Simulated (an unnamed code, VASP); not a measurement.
# SiTe2 in two plane-wave programs

One calculation is typed for both programs; each brings its own data sets. How far apart do they land? Of the first pair: The structure shown is the start of the unnamed-code relaxation below; VASP solves that cell, so the two are compared at the walk's first step.

Method: plane waves, with VASP 6.6.1 beside it; LDA, in the unnamed code.

## 1. Starting point

The cell holds 3 atoms: 1 Si and 2 Te. Cell: a = 3.680 Å, b = 3.680 Å, c = 31.000 Å, α = 90.0°, β = 90.0°, γ = 120.0°. Vacuum lies along c. The height across the vacuum is the one that the program set for its solve, not the one typed.

## 2. The unnamed code: relaxation, LDA

The unnamed code runs on its NC files.

The two programs are compared at the cell with which this relaxation starts, whose forces are those of its first step.

File input.yaml:

```yaml
crystal:
  lattice:
    - [3.68, 0.0, 0.0]
    - [-1.84, 3.18697, 0.0]
    - [0.0, 0.0, 16.6]
  atoms:
    - { symbol: Si, position: [0.333333, 0.666667, 0.5] }
    - { symbol: Te, position: [0.666667, 0.333333, 0.608434] }
    - { symbol: Te, position: [0.666667, 0.333333, 0.391566] }
  periodic: [true, true, false]
kpoints:
  mp_grid: { grid: [12, 12, 1] }
hamiltonian:
  xc: lda
  pseudopotentials: { kind: nc, accuracy: standard }
scf:
  occupations: { method: gaussian, width: 0.1 }
output:
  forces: true
  stress: true
  eigenvalues: true
relax:
  adjacent_minimum: "off"
  f_tol: 0.003
  max_steps: 80
  cell: { stress_2d_tol: 0.02 }
```

Started as:

```console
$ dft run input.yaml --threads 4 --pin off --max-ram 8192MiB --backend cpu --events-out ev --progress --plain --runs-dir out
```

Numbers of over 12 decimals in the logs are rounded to 6 here.

Output:

```text
Warning: crystal.periodic: the lattice vector that does not repeat stood 0.000° off the slab's normal, 16.600 Å along it as the deck builds it. The run solves the slab on a vector along the normal, 31.000 Å long, with every atom where it was (on the deck's vector they left 13.00 Å outside them, and the widest stretch free of ions among them is 1.80 Å). A fractional position that the run reports is one of the run's ce [...]
Warning: the atoms were moved onto the symmetric positions of the space group found under crystal.symmetry.tolerance 1.0e-5 (fractional; no operation is sought that the atoms, as they stand in a round, miss by more than twice it, and no atom is moved by as much as it), and the run uses the moved positions. Before a round's move an operation carried an atom to 4.91e-6 Å from where it should land, the largest such dist [...]
[...]
Crystal: 3 atoms, lattice volume = 323.613 Å³
Basis set: ecut = 1120 eV, 27661 PW (Γ)
iter 1 solved again at ethr=3.50e-5 eV; its pass at ethr=3.10e-3 eV (dr2=1.26e-2 eV) is discarded
SCF iter   1: F=—  HF=-5805.537569 eV  |F-HF|=—  |Δ(HF+E_count)|=         —  Δρ=8.94e-4  dr2=1.28e-2  ethr=3.50e-5  ⟨swp⟩=2.7  Hψ=3731  notcnv=0
preconditioner: auto → LDOS  [metal: Δε(μ)=0.052 eV  Ē_g=8.297 eV  σ=0.100 eV  W_gap=0.28  n_scr=18 (ndim 8)  ℏωp=8.3 eV  f_vac=0.737  D(μ)=2.65/eV (n_scr^D=12)  β→1.0]
SCF iter   2: F=—  HF=-5805.535310 eV  |F-HF|=—  |Δ(HF+E_count)|=   2.26e-3  Δρ=1.68e-4  dr2=1.32e-4  ethr=3.50e-5  ⟨swp⟩=2.2  Hψ=506  notcnv=0
SCF iter   3: F=—  HF=-5805.535480 eV  |F-HF|=—  |Δ(HF+E_count)|=   1.69e-4  Δρ=3.90e-5  dr2=6.39e-6  ethr=3.68e-7  ⟨swp⟩=4.2  Hψ=1018  notcnv=0
iter 4 did not close the SCF: its close was put off until two iterations running show no level that it waits for move by more than its bar (scf_convergence_deferred on its scf_iter line)
SCF iter   4: F=-5805.535479 eV  HF=-5805.535479 eV  |F-HF|=4.57e-8  |Δ(HF+E_count)|=   1.01e-6  Δρ=6.10e-6  dr2=1.28e-7  ethr=8.33e-10  ⟨swp⟩=12.8  Hψ=3686  notcnv=0
SCF iter   5: F=-5805.535479 eV  HF=-5805.535479 eV  |F-HF|=1.16e-9  |Δ(HF+E_count)|=   4.62e-9  Δρ=1.10e-6  dr2=7.30e-9  ethr=3.54e-10  ⟨swp⟩=4.4  Hψ=1780  notcnv=0
SCF 3 converged in 5 iterations: F = -5805.535479 eV  dr2 = 7.30e-9
relax step   3: F+E_penalty+E_count = -5805.53547881 eV  Δ(F+E_penalty+E_count) = -4.671e-3 eV  max|allowed force component| = 1.124e-1 eV/Å  Δτ_max = 0.0159 Å  P = +0.814 N/m  Ω = 323.613 Å³  energy of the carried Pulay correction = +1.201e-3 eV  fix = [c, alpha, beta]  reactions: c +0.000 N/m  (5 SCF iters, dr2 threshold 3.00e-7 eV, accepted)
[...]
relax step   4: F+E_penalty+E_count = -5805.53966581 eV  Δ(F+E_penalty+E_count) = -4.187e-3 eV  max|allowed force component| = 1.048e-2 eV/Å  Δτ_max = 0.0104 Å  P = -0.028 N/m  Ω = 327.817 Å³  energy of the carried Pulay correction = +1.063e-3 eV  fix = [c, alpha, beta]  reactions: c -0.000 N/m  (4 SCF iters, dr2 threshold 3.00e-7 eV, accepted)
[...]
relax step   5: F+E_penalty+E_count = -5805.53968385 eV  Δ(F+E_penalty+E_count) = -1.804e-5 eV  max|allowed force component| = 2.131e-3 eV/Å  Δτ_max = 0.0017 Å  P = +0.002 N/m  Ω = 327.758 Å³  energy of the carried Pulay correction = +1.065e-3 eV  fix = [c, alpha, beta]  reactions: c +0.000 N/m  (4 SCF iters, dr2 threshold 6.87e-9 eV, accepted)
[...]
relax step   6: F+E_penalty+E_count = -5805.53904181 eV  Δ(F+E_penalty+E_count) = +6.420e-4 eV  max|allowed force component| = 2.146e-3 eV/Å  Δτ_max = 0.0000 Å  P = -0.011 N/m  Ω = 327.758 Å³  fix = [c, alpha, beta]  reactions: c -0.000 N/m  stress off target by 1.07e-2 N/m on what of the cell is left free  SCF on the basis re-selected at this cell (its energy is not comparable with the rows above)  (4 SCF iters)
basis re-selected at this cell: Δ(F+E_penalty+E_count) = +6.420e-4 eV, ΔP = -0.012 N/m vs the last step (what re-selecting the basis moved, of the pressure what is left beyond the Pulay correction that the steps carried, after the strain that the cell walked since its last selection, with what the two solves' SCF thresholds leave and, on support functions, any second-order correction that the steps lacked; it is no measure of the basis error at this ecutwfc). The dense FFT grid was sized anew with the basis: this SCF ran on 40×40×360 points, the steps before it on 45×45×360, so part of this shift can come from that change (see relax.cell in the input reference). [rest of the remark cut]
SCF converged after 4 iterations
Free energy (F): -5805.539042 eV
Harris-Foulkes:  -5805.539042 eV  (|F-HF|=1.30e-9)
Internal energy: -5805.524854 eV  (E = F + TS)
E sigma→0 (E₀):  -5805.531948 eV
Entropy (-TS):   -0.014188 eV (-4.729 meV/atom)
Fermi energy:    -5.027014 eV
--- Per-component energies (eV) ---
  E_band       = -998.732128
  E_kinetic    = 3133.371744
  E_local      = -66439.929134  (includes V_loc(G=0)·N_el)
  E_nonlocal   = -1554.917816
  E_hartree    = 32362.487957
  E_xc         = -1359.099861
  E_vxc        = -862.232751  (∫ρ·V_xc dr)
  E_ewald      = 28052.562255
  E_smearing   = -0.014188  (= −TS)
  E_closure    = 0.000000  (closes the sum)
  Σ components = -5805.539042   (vs F -5805.539042, Δ=0.00e0)
--- Forces (eV/Å), atoms counted from 1 ---
  atom   1  Si     0.00000000     0.00000000     0.00000000
  atom   2  Te     0.00000000    -0.00000000     0.00214634
  atom   3  Te     0.00000000    -0.00000000    -0.00214634
  max |Σ_I F_I| component: 2.36e-16 eV/Å
--- 2D stress c σ (N/m, compression-positive) ---
       -0.010654      -0.000000       0.000000
        0.000000      -0.010654       0.000000
        0.000000       0.000000      -0.000000
  P = ½ c Tr σ = -0.0107 N/m
--- Band table (eV; the first three rows and the last of 19) ---
  k-point 0: bands = ["-41.7283", "-41.7283", "-41.7282", "-41.7282", "-41.6684", "-41.6678", "-41.6678", "-41.6665", "-41.6665", "-41.6632", "-18.7562", "-17.5450", "-12.2898", "-8.2709", "-4.2953", "-4.2953", "-3.7246", "-3.0843", "-3.0843", "-1.2353", "-1.2353", "-0.8940"]
  k-point 1: bands = ["-41.7283", "-41.7282", "-41.7268", "-41.7267", "-41.6684", "-41.6680", "-41.6676", "-41.6671", "-41.6666", "-41.6624", "-18.6549", "-17.4504", "-12.2085", "-8.1816", "-5.4057", "-4.5741", "-3.9235", "-3.3502", "-3.2782", "-1.5874 (-1.5874°)", "-0.9857", "-0.7078"]
  k-point 2: bands = ["-41.7285", "-41.7283", "-41.7227", "-41.7225", "-41.6701", "-41.6687", "-41.6684", "-41.6671", "-41.6653", "-41.6601", "-18.3552", "-17.1724", "-11.9846", "-7.9374", "-7.0700", "-5.5101", "-5.1533", "-3.7378", "-3.3148", "-2.1948", "-0.5984", "-0.4210"]
  k-point 18: bands = ["-41.7163", "-41.7161", "-41.7153", "-41.7152", "-41.6744", "-41.6740", "-41.6727", "-41.6725", "-41.6549", "-41.6497", "-15.7741", "-15.0518", "-12.6238", "-10.0388", "-9.6977", "-8.4981", "-8.4670", "-5.5409", "-5.4347", "-4.1647", "-1.3810", "0.4882"]
  ° read free of the cell's end (the report's vacuum.weakly_bound_levels)
--- Relaxed structure (5 steps of the walk, 5 accepted, 1 SCFs on fresh bases) ---
  F+E_penalty+E_count = -5805.53904181 eV   max|allowed force component| = 2.146e-3 eV/Å   (the final SCF, on the basis selected at the relaxed cell)
  cell:  # Å, volume = 327.7577 Å³
    - [3.494058, 6.881148105405649e-18, 0]
    - [-1.747029, 3.025943, 0]
    - [0, 0, 31.0000176]
  atoms:
    - { symbol: Si, position: [0.333333, 0.666667, 0.267742] }
    - { symbol: Te, position: [0.666667, 0.333333, 0.328474] }
    - { symbol: Te, position: [0.666667, 0.333333, 0.207010] }
```

Run time: 1.9 min. Hardware: 4 threads of Arm Neoverse V1, shared host; peak memory 1.6 GiB.

In the SCF lines HF is the Harris–Foulkes energy and dr2 the Hartree energy of the density residual, in eV; the loop may stop once dr2 is under the threshold and the program's other checks hold. Hψ counts applications of the Hamiltonian.

## 3. VASP: single point, LDA, start cell, pair 1

The same cell, functional (in two slightly different forms), mesh and smearing now go to VASP, with its own data sets.

Lines of VASP's logs that name or quote its potential files are left out.

File INCAR:

```
SYSTEM = SiTe2
PREC = Accurate
ENCUT = 400
EDIFF = 1E-06
NELM = 120
ISMEAR = 0
SIGMA = 0.1
LREAL = .FALSE.
ALGO = Normal
GGA = CA
NBANDS = 14
LORBIT = 11
LWAVE = .FALSE.
LCHARG = .FALSE.
ISIF = 2
LDIPOL = .TRUE.
IDIPOL = 3
DIPOL = 0.5 0.5 0.268
LVHAR = .TRUE.
LASPH = .TRUE.
GGA_COMPAT = .FALSE.
NELMDL = -8
KPAR = 2
```

File POSCAR:

```
SiTe2
1.0
    3.6799980000      0.0000000000      0.0000000000
   -1.8399990000      3.1869720000      0.0000000000
    0.0000000000      0.0000000000     31.0000180000
Si Te
1 2
Direct
    0.3333333333      0.6666666667      0.2677417800
    0.6666666667      0.3333333333      0.3258063915
    0.6666666667      0.3333333333      0.2096771686
```

File KPOINTS:

```
Automatic mesh
0
Gamma
12 12 1
0 0 0
```

PAW data sets: Si and Te (LDA family, release 64).

Started as:

```console
$ mpirun -np 2 vasp_std
```

Output:

```text
[banner, memory and clock lines left out]
running    2 mpi-ranks, on    1 nodes
 distrk:  each k-point on    1 cores,    2 groups
 distr:  one band on    1 cores,    1 groups

 POSCAR found type information on POSCAR SiTe
 POSCAR found :  2 types and       3 ions
 LDA part: xc-table for (Slater(with rela. corr.)+CA(PZ))
 , standard interpolation
 POSCAR, INCAR and KPOINTS ok, starting setup
 FFT: planning ... GRIDC
 FFT: planning ... GRID_SOFT
 FFT: planning ... GRID
 WAVECAR not read
 entering main loop
       N       E                     dE             d eps       ncg     rms          rms(c)
DAV:   1     0.934834476304E+02    0.93483E+02   -0.38125E+03   532   0.614E+02
DAV:   2    -0.313315873948E+01   -0.96617E+02   -0.90228E+02   894   0.119E+02
DAV:   3    -0.123272768048E+02   -0.91941E+01   -0.90069E+01   676   0.451E+01
DAV:   4    -0.126101390027E+02   -0.28286E+00   -0.28205E+00   758   0.988E+00
DAV:   5    -0.126190256504E+02   -0.88866E-02   -0.88864E-02   848   0.185E+00
DAV:   6    -0.126191209055E+02   -0.95255E-04   -0.95254E-04   754   0.161E-01
DAV:   7    -0.126191262825E+02   -0.53770E-05   -0.53770E-05   852   0.351E-02
DAV:   8    -0.126191263754E+02   -0.92830E-07   -0.93007E-07   638   0.365E-03    0.843E+00
DAV:   9    -0.125405609834E+02    0.78565E-01   -0.64555E-02   640   0.172E+00    0.468E+00
DAV:  10    -0.125175251969E+02    0.23036E-01   -0.58577E-02   700   0.135E+00    0.463E-01
DAV:  11    -0.125174966493E+02    0.28548E-04   -0.59198E-03   640   0.460E-01    0.310E-01
DAV:  12    -0.125174623870E+02    0.34262E-04   -0.44871E-04   870   0.128E-01    0.174E-01
DAV:  13    -0.125175173929E+02   -0.55006E-04   -0.30218E-04   628   0.974E-02    0.533E-02
DAV:  14    -0.125175498682E+02   -0.32475E-04   -0.46384E-05   690   0.376E-02    0.256E-02
DAV:  15    -0.125175798501E+02   -0.29982E-04   -0.30048E-06   680   0.100E-02    0.209E-02
DAV:  16    -0.125177120198E+02   -0.13217E-03   -0.18592E-05   622   0.172E-02    0.994E-03
DAV:  17    -0.125177555613E+02   -0.43541E-04   -0.34497E-06   708   0.733E-03    0.108E-02
DAV:  18    -0.125178272159E+02   -0.71655E-04   -0.87662E-06   622   0.887E-03    0.937E-03
DAV:  19    -0.125178337073E+02   -0.64914E-05   -0.19292E-07   570   0.185E-03    0.348E-03
DAV:  20    -0.125178470819E+02   -0.13375E-04   -0.30902E-07   490   0.188E-03    0.486E-03
DAV:  21    -0.125178512532E+02   -0.41713E-05   -0.13383E-07   516   0.991E-04    0.165E-03
DAV:  22    -0.125178534461E+02   -0.21929E-05   -0.55059E-08   508   0.721E-04    0.804E-04
DAV:  23    -0.125178541469E+02   -0.70081E-06   -0.10196E-08   506   0.339E-04
   1 F= -.12517854E+02 E0= -.12508343E+02  d E =-.190227E-01
```

[end of part 1 of 2]

[Lines on the potential files, build, host, timing and source positions are cut from VASP's logs without a mark.]

[Logs are printed without paths, hosts, clocks, repeated set-up lines and the standing remarks that a program may print on its own settings, such as how far it seeks lower states.]

[Hosts, paths, dates, database ids (printed as entryN), source tags and the programs' standing remarks are cut or masked in the printed files.]

[VASP runs that did not converge can be left out without a line of their own.]
